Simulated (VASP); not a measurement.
```xyz
12
Lattice="3.3818 0.0000 0.0000 0.0000 4.7826 0.0000 0.0000 0.0000 25.4091" Properties=species:S:1:pos:R:3 pbc="T T T"
Cd     0.0000     0.0000     8.5520
Cd     1.6909     2.3913    10.0872
Cd     0.0000     0.0000    11.8888
Cd     1.6909     2.3913    13.5203
Cd     0.0000     0.0000    15.3219
Cd     1.6909     2.3913    16.8571
O      1.6909     0.0000    10.1146
O      0.0000     2.3913     8.5560
O      1.6909     0.0000    13.5331
O      0.0000     2.3913    11.8760
O      1.6909     0.0000    16.8531
O      0.0000     2.3913    15.2945
```

Computed with PBE GGA, VASP's PBE PAW potentials (set 64) (plane waves; VASP 6.6.1). Settings: PREC = Normal, 450 eV cut-off, 6×4×1 Γ-centred mesh, Gaussian smearing of 0.050 eV, potentials Cd O.

**Question.** What does the run give for the energy per atom (σ→0), band gap (on the k-mesh) with the smallest direct gap where there is one?

**Answer.** 
```json
{
  "band gap (on the k-mesh)": "none (metal, semimetal or under 0.01 eV)",
  "energy per atom (σ→0)": "-3.674 eV/atom"
}
```

Total energies compare only between runs with the same potentials, cut-off and functional.

The cell is a thin slab with vacuum, built from CdO (rock salt): (110) face.
